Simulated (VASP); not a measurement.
# RbCaI3 (R-3) in VASP: single point with PBEsol

Aim: the single point of RbCaI3 with PBEsol.

All numbers are computed with VASP 6.6.1; they aren't measurements. Logs are shortened: lines on timing, memory, paths and dates and some standing lists are left out, and cuts for length are marked.

### 1 The cell of the first run

Symmetry: R-3, No. 148, trigonal system. Conventional cell: a = 8.208 Å, b = 8.208 Å, c = 23.655 Å, α = 90.00°, β = 90.00°, γ = 120.00°. Within 4.7 Å of Rb (site symmetry 3) lie 6 I at 3.56 to 3.69 Å and 1 Ca at 4.63 Å. Ca (site symmetry 3) has 6 I at 3.11 to 3.13 Å within 4.1 Å. I (site symmetry 1) has 2 Ca at 3.11 to 3.13 Å and 2 Rb at 3.56 to 3.69 Å and 1 I at 4.06 Å within 4.1 Å.

### 2 Single point, PBEsol

INCAR

```
SYSTEM = RbCaI3
ALGO = Normal ; EDIFF = 1E-6
ENCUT = 500 ; GGA = PS
GGA_COMPAT = .False. ; ISIF = 2
ISMEAR = -1 ; LASPH = .True.
LCHARG = .False. ; LREAL = .False.
LWAVE = .False. ; NBANDS = 51
NELM = 120 ; PREC = Accurate
SIGMA = 0.03
```

KPOINTS

```
k-points
0
Gamma
  4 4 4
  0 0 0
```

POSCAR

```
RbCaI3
1.0
    4.1039955445      2.3694429324      7.8850762770
   -4.1039955445      2.3694429324      7.8850762770
    0.0000000000     -4.7388858647      7.8850762770
Rb Ca I
2 2 6
Direct
    0.6404388333      0.6404388333      0.6404388333
    0.3595611667      0.3595611667      0.3595611667
    0.8362811089      0.8362811089      0.8362811089
    0.1637188911      0.1637188911      0.1637188911
    0.0253063954      0.8134719466      0.4287855866
    0.8134719466      0.4287855866      0.0253063954
    0.4287855866      0.0253063954      0.8134719466
    0.9746936046      0.1865280534      0.5712144134
    0.1865280534      0.5712144134      0.9746936046
    0.5712144134      0.9746936046      0.1865280534
```

Potentials or basis: VASP PAW PBE potentials, release 64 (Rb_sv, Ca_sv, I).

The run is started by

```bash
$ cat potpaw_PBE.64/Rb_sv/POTCAR potpaw_PBE.64/Ca_sv/POTCAR potpaw_PBE.64/I/POTCAR > POTCAR
$ mpirun -np 1 vasp_std > vasp.out
```

OUTCAR:

```text
SYSTEM = RbCaI3
   EDIFF = 1E-6
   ENCUT = 500
   GGA = PS
   ISIF = 2
   ISMEAR = -1
   LASPH = .True.
   LREAL = .False.
   NELM = 120
   PREC = Accurate

 ion  position               nearest neighbor table
   1  0.640  0.640  0.640-  10 3.56   8 3.56   9 3.56   6 3.69   7 3.69   5 3.69   2 4.90   2 4.90
                             2 4.90
   2  0.360  0.360  0.360-   7 3.56   5 3.56   6 3.56   9 3.69  10 3.69   8 3.69   1 4.90   1 4.90
                             1 4.90
   3  0.836  0.836  0.836-  10 3.11   9 3.11   8 3.11   5 3.13   7 3.13   6 3.13
   4  0.164  0.164  0.164-   7 3.11   6 3.11   5 3.11   8 3.13  10 3.13   9 3.13
   5  0.025  0.813  0.429-   4 3.11   3 3.13   2 3.56   1 3.69
   6  0.813  0.429  0.025-   4 3.11   3 3.13   2 3.56   1 3.69
   7  0.429  0.025  0.813-   4 3.11   3 3.13   2 3.56   1 3.69
   8  0.975  0.187  0.571-   3 3.11   4 3.13   1 3.56   2 3.69
   9  0.187  0.571  0.975-   3 3.11   4 3.13   1 3.56   2 3.69
  10  0.571  0.975  0.187-   3 3.11   4 3.13   1 3.56   2 3.69

  LATTYP: Found a trigonal (rhomboedric) cell.
 ALAT       =     9.1995362456
 COS(alpha) =     0.6019735921

  Lattice vectors:

 A1 = (   4.1039955445,   2.3694429324,   7.8850762770)
 A2 = (  -4.1039955445,   2.3694429324,   7.8850762770)
 A3 = (   0.0000000000,  -4.7388858647,   7.8850762770)

Analysis of symmetry for initial positions (statically):
=====================================================================
 Subroutine PRICEL returns:
 Original cell was already a primitive cell.

 Routine SETGRP: Setting up the symmetry group for a
 trigonal (rhombohedral) supercell.

 Subroutine GETGRP returns: Found  6 space group operations
 (whereof  6 operations were pure point group operations)
 out of a pool of 12 trial point group operations.

The static configuration has the point symmetry S_6 .

Analysis of symmetry for dynamics (positions and initial velocities):
=====================================================================
 Subroutine PRICEL returns:
 Original cell was already a primitive cell.

 Routine SETGRP: Setting up the symmetry group for a
 trigonal (rhombohedral) supercell.

 Subroutine GETGRP returns: Found  6 space group operations
 (whereof  6 operations were pure point group operations)
 out of a pool of 12 trial point group operations.

The dynamic configuration has the point symmetry S_6 .

 Subroutine INISYM returns: Found  6 space group operations
 (whereof  6 operations are pure point group operations),
 and found     1 'primitive' translations

----------------------------------------------------------------------------------------

                                     Primitive cell

  volume of cell :     460.0556

  direct lattice vectors                    reciprocal lattice vectors
     4.103995545  2.369442932  7.885076277     0.121832491  0.070340021  0.042273952
    -4.103995545  2.369442932  7.885076277    -0.121832491  0.070340021  0.042273952
     0.000000000 -4.738885865  7.885076277     0.000000000 -0.140680043  0.042273952

  length of vectors
     9.199536246  9.199536246  9.199536246     0.146894389  0.146894389  0.146894389

  position of ions in fractional coordinates (direct lattice)
     0.640438833  0.640438833  0.640438833
     0.359561167  0.359561167  0.359561167
     0.836281109  0.836281109  0.836281109
     0.163718891  0.163718891  0.163718891
     0.025306395  0.813471947  0.428785587
     0.813471947  0.428785587  0.025306395
     0.428785587  0.025306395  0.813471947
     0.974693605  0.186528053  0.571214413
     0.186528053  0.571214413  0.974693605
     0.571214413  0.974693605  0.186528053

  ion indices of the primitive-cell ions
   primitive index   ion index
                 1           1
                 2           2
                 3           3
                 4           4
                 5           5
                 6           6
                 7           7
                 8           8
                 9           9
                10          10

----------------------------------------------------------------------------------------

 KPOINTS: k-points

Automatic generation of k-mesh.
 Grid dimensions read from file:
 generate k-points for:    4    4    4

 Generating k-lattice:

  Cartesian coordinates                     Fractional coordinates (reciprocal lattice)
     0.030458123  0.017585005  0.010568488     0.250000000  0.000000000  0.000000000
    -0.030458123  0.017585005  0.010568488     0.000000000  0.250000000  0.000000000
     0.000000000 -0.035170011  0.010568488     0.000000000  0.000000000  0.250000000

  Length of vectors
     0.036723597  0.036723597  0.036723597

  Shift w.r.t. Gamma in fractional coordinates (k-lattice)
     0.000000000  0.000000000  0.000000000

 Subroutine IBZKPT returns following result:
 ===========================================

 Found     14 irreducible k-points:

 Following reciprocal coordinates:
            Coordinates               Weight
  0.000000  0.000000  0.000000      1.000000
  0.250000  0.000000  0.000000      6.000000
  0.500000  0.000000  0.000000      3.000000
  0.250000  0.250000  0.000000      6.000000
  0.500000  0.250000  0.000000      6.000000
  0.500000  0.000000 -0.250000      6.000000
 -0.250000  0.250000  0.000000      6.000000
  0.500000  0.500000  0.000000      3.000000
  0.250000  0.250000  0.250000      2.000000
  0.500000  0.250000  0.250000      6.000000
 -0.250000  0.250000  0.250000      6.000000
  0.500000  0.500000  0.250000      6.000000
 -0.250000  0.500000  0.250000      6.000000
  0.500000  0.500000  0.500000      1.000000
   k-points           NKPTS =     14   k-points in BZ     NKDIM =     14   number of bands    NBANDS=     51
   number of dos      NEDOS =    301   number of ions     NIONS =     10
   total plane-waves  NPLWV = 343000
   dimension x,y,z NGX =    70 NGY =   70 NGZ =   70
   dimension x,y,z NGXF=   140 NGYF=  140 NGZF=  140
   ions per type =               2   2   6
   NGX,Y,Z   is equivalent  to a cutoff of  12.65, 12.65, 12.65 a.u.
   NGXF,Y,Z  is equivalent  to a cutoff of  25.30, 25.30, 25.30 a.u.
 SYSTEM =  RbCaI3
   PREC   = accura    normal or accurate (medium, high low for compatibility)
   ISTART =      0    job   : 0-new  1-cont  2-samecut
   ICHARG =      2    charge: 1-file 2-atom 10-const
   ISPIN  =      1    spin polarized calculation?
   LNONCOLLINEAR =      F non collinear calculations
   LSORBIT =      F    spin-orbit coupling
   LASPH  =      T    aspherical Exc in radial PAW
   ENCUT  =  500.0 eV  36.75 Ry    6.06 a.u.  16.77 16.77 16.77*2*pi/ulx,y,z
   NELM   =    120;   NELMIN=  2; NELMDL= -5     # of ELM steps
   EDIFF  = 0.1E-05   stopping-criterion for ELM
   LREAL  =      F    real-space projection
   EDIFFG = 0.1E-04   stopping-criterion for IOM
   NSW    =      0    number of steps for IOM
   IBRION =     -1    ionic relax: 0-MD 1-quasi-New 2-CG
   NFREE  =      0    steps in history (QN), initial steepest desc. (CG)
   ISIF   =      2    stress and relaxation
   ISYM   =      2    0-nonsym 1-usesym 2-fastsym
   POTIM  = 0.5000    time-step for ionic-motion
   TEBEG  =    0.0;   TEEND  =   0.0 temperature during run
   PSTRESS=    0.0 pullay stress
   NELECT =      80.0000    total number of electrons
   NUPDOWN=      -1.0000    fix difference up-down
   EMIN   =  10.00;   EMAX   =-10.00  energy-range for DOS
   EFERMI =   0.00;   METHOD = LEGACY
   ISMEAR =    -1;   SIGMA  =   0.03  broadening in eV -4-tet -1-fermi 0-gaus
   EFERMI_NEDOS =   21; number of points for ismear=-14 and -15
   IALGO  =     38    algorithm
   IMIX   =      4    mixing-type and parameters
     AMIX     =   0.40;   BMIX     =  1.00
     AMIX_MAG =   1.60;   BMIX_MAG =  1.00
  volume/ion in A,a.u.               =      46.01       310.46
  Fermi-wavevector in a.u.,A,eV,Ry     =   0.913765  1.726766 11.360420  0.834967
  Thomas-Fermi vector in A             =   2.038315
   LORBIT       =      0    0 simple, 1 ext, 2 COOP (PROOUT), +10 PAW based schemes
   GGA     = PS    functional components
   LHFCALC =     F    Hartree Fock is set to
   AEXX    =    0.0000 exact exchange contribution
   IVDW    =     0    specifies the selected vdW correction
   LEPSILON=     F    determine dielectric tensor
   LRPA    =     F    only Hartree local field effects (RPA)
 non-spin polarized calculation
  energy-cutoff  :      500.00
  volume of cell :      460.06
 maximum number of plane-waves:     11705
 NGX is ok and might be reduce to    70
   NGX = 33   NGY = 33   NGZ = 33

 number of electron      80.0000000 magnetization

 Free energy of the ion-electron system (eV)
  ---------------------------------------------------
  ext. energy  EPLUGINS =         0.00000000
  ---------------------------------------------------
  free energy    TOTEN  =       -32.35173111 eV

  energy without entropy =      -32.35173111  energy(sigma->0) =      -32.35173111

 E-fermi :   0.8615     XC(G=0):  -7.3753

 val. band max:        0.0266099160   @ k =   0.5000   0.0000   0.0000
 cond. band min:       4.1336613423   @ k =   0.0000   0.0000   0.0000
 fundamental gap:      4.1070514263
 Fermi energy:         0.8614950911

 k-point     1 :       0.0000    0.0000    0.0000
  band No.  band energies     occupation
      1     -39.2648      2.00000
      2     -39.2641      2.00000
      3     -25.1568      2.00000
      4     -25.1532      2.00000
      5     -20.3716      2.00000
      6     -20.3716      2.00000
[... 43 lines left out ...]
     50       5.7493      0.00000
     51       5.9661      0.00000

 k-point     2 :       0.2500    0.0000    0.0000
  band No.  band energies     occupation
      1     -39.2648      2.00000
      2     -39.2642      2.00000
      3     -25.1563      2.00000
      4     -25.1536      2.00000
      5     -20.3721      2.00000
      6     -20.3700      2.00000
[... 640 lines left out ...]
 k-point    14 :       0.5000    0.5000    0.5000
  band No.  band energies     occupation
      1     -39.2648      2.00000
      2     -39.2641      2.00000
      3     -25.1568      2.00000
      4     -25.1532      2.00000
      5     -20.3716      2.00000
      6     -20.3716      2.00000
[... 43 lines left out ...]
     50       5.8025      0.00000
     51       5.8502      0.00000

------------------------ aborting loop because EDIFF is reached ----------------------------------------

  FORCE on cell =-STRESS in cart. coord.  units (eV):
  Direction    XX          YY          ZZ          XY          YZ          ZX
  --------------------------------------------------------------------------------------
  -------------------------------------------------------------------------------------
  Total        0.1137530      0.1137530      0.1570518      0.0000000      0.0000000      0.0000000
  in kB        0.3961534      0.3961534      0.5469444      0.0000001      0.0000000      0.0000000
  external PRESSURE =       0.4464170 kB  Pullay stress =       0.0000000 kB

 VOLUME and BASIS-vectors are now :
 -----------------------------------------------------------------------------
  energy-cutoff  :      500.00
  volume of cell :      460.06
      direct lattice vectors                 reciprocal lattice vectors
     4.103995545  2.369442932  7.885076277     0.121832491  0.070340021  0.042273952
    -4.103995545  2.369442932  7.885076277    -0.121832491  0.070340021  0.042273952
     0.000000000 -4.738885865  7.885076277     0.000000000 -0.140680043  0.042273952

 POSITION                                       TOTAL-FORCE (eV/Angst)
 -----------------------------------------------------------------------------------
      0.00000      0.00000     15.14973         0.000000     -0.000000     -0.004256
      0.00000      0.00000      8.50550         0.000000      0.000000      0.004256
      0.00000      0.00000     19.78242         0.000000      0.000000      0.002185
      0.00000      0.00000      3.87281         0.000000     -0.000000     -0.002185
     -3.23463     -0.04453      9.99484         0.003742      0.000556     -0.008261
      1.57875      2.82353      9.99484        -0.001390     -0.003519     -0.008261
      1.65588     -2.77901      9.99484        -0.002352      0.002963     -0.008261
      3.23463      0.04453     13.66039        -0.003742     -0.000556      0.008261
     -1.57875     -2.82353     13.66039         0.001390      0.003519      0.008261
     -1.65588      2.77901     13.66039         0.002352     -0.002963      0.008261
 -----------------------------------------------------------------------------------
    total drift:                                0.000000     -0.000000      0.000000

  FREE ENERGIE OF THE ION-ELECTRON SYSTEM (eV)
  ---------------------------------------------------
  free  energy   TOTEN  =       -32.3517311068 eV

  energy  without entropy=      -32.3517311068  energy(sigma->0) =      -32.35173111
```

Run time: 18 min. Hardware: 1 thread of Intel Xeon 8259CL, shared host; peak memory 0.86 GiB.

What came out:

* Free energy: -32.3517 eV
* Pressure: 0.0 GPa
* Largest force: 0.009 eV/Å
* Band gap on the k mesh: 4.11 eV

Forces on the atoms (eV/Å):
```
Rb   0.000  0.000 -0.004
Rb   0.000  0.000  0.004
Ca   0.000  0.000  0.002
Ca   0.000  0.000 -0.002
I    0.004  0.001 -0.008
I   -0.001 -0.004 -0.008
I   -0.002  0.003 -0.008
I   -0.004 -0.001  0.008
I    0.001  0.004  0.008
I    0.002 -0.003  0.008
```

Levels at points of the mesh, in eV from the valence-band top:
```tsv
k point	band 36	band 37	band 38	band 39	band 40	band 41	band 42	band 43	band 44	band 45
(0.00, 0.00, 0.00)	-0.19	-0.19	-0.02	0.00	0.00	4.11	4.57	4.94	4.96	4.96
(0.50, 0.00, 0.00)	-0.32	-0.26	-0.21	-0.16	0.00	4.49	4.59	4.88	4.92	5.16
(0.50, 0.50, 0.00)	-0.36	-0.25	-0.22	-0.17	-0.01	4.58	4.63	4.85	4.92	5.19
(0.50, 0.50, 0.50)	-0.24	-0.13	-0.13	-0.08	-0.08	4.56	4.78	4.95	4.95	5.03
```

Caveat: the PAW data sets were made with another functional, which shifts forces and pressure a little; spin-orbit coupling is left out, which moves the levels of the heavy elements. A k mesh can miss the band edges.
